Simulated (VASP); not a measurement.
Level of theory: LDA (Ceperley-Alder, Perdew-Zunger), VASP's LDA PAW potentials (set 64) (plane waves; VASP 6.6.1).

VASP ran on this input.

INCAR:
```
SYSTEM  =  ZrSi2
PREC  =  Accurate; ENCUT  =  300; LREAL  =  .False.
LASPH  =  .True.
EDIFF  =  1E-6; NELM  =  100; ALGO  =  Normal
LMAXMIX  =  4
ISMEAR  =  1; SIGMA  =  0.136
ISIF  =  2
LWAVE  =  .False.; LCHARG  =  .False.
```

KPOINTS:
```
Automatic mesh
0
Gamma
8 8 7
0 0 0
```

### POSCAR
```
ZrSi2
1
    1.8288480000    -7.3835210000     0.0000000000
    1.8288480000     7.3835210000     0.0000000000
    0.0000000000     0.0000000000     3.6475370000
Zr Si
2 4
Direct
  0.8940900000   0.1059100000   0.7500000000
  0.1059100000   0.8940900000   0.2500000000
  0.4485400000   0.5514600000   0.2500000000
  0.5514600000   0.4485400000   0.7500000000
  0.2502500000   0.7497500000   0.7500000000
  0.7497500000   0.2502500000   0.2500000000
```

POTCAR, in this order: Zr_sv Si (LDA.64 set). Program: vasp_std.

At this cut-off the stress carries a Pulay error, which pulls relaxed volumes low.

Task: Estimate the energy per atom (σ→0), pressure, largest force, band gap (on the k-mesh).

Result: 
| Item | Result |
|---|---|
| energy per atom (σ→0) | -7.823 eV/atom |
| band gap (on the k-mesh) | none (metal, semimetal or under 0.01 eV) |
| pressure | -2.87 GPa |
| largest force | 0.204 eV/Å |

**OSZICAR**
```
...
DAV:   7    -0.469570529283E+02    0.82818E-01   -0.67306E-01  6520   0.387E+00    0.317E+00
DAV:   8    -0.469396127930E+02    0.17440E-01   -0.76328E-02  5096   0.157E+00    0.737E-01
DAV:   9    -0.469389422192E+02    0.67057E-03   -0.65464E-03  6120   0.500E-01    0.227E-01
DAV:  10    -0.469388521389E+02    0.90080E-04   -0.64016E-04  5288   0.158E-01    0.872E-02
DAV:  11    -0.469388405236E+02    0.11615E-04   -0.11313E-04  5968   0.835E-02    0.166E-02
DAV:  12    -0.469388396577E+02    0.86593E-06   -0.10993E-05  5336   0.209E-02    0.764E-03
DAV:  13    -0.469388394562E+02    0.20152E-06   -0.21780E-06  4128   0.915E-03
   1 F= -.46938839E+02 E0= -.46938371E+02  d E =-.140569E-02
```

The structure is orthorhombic (Cmcm) ZrSi2 from a computed database, with its cell scaled. The cell was not relaxed at this level.
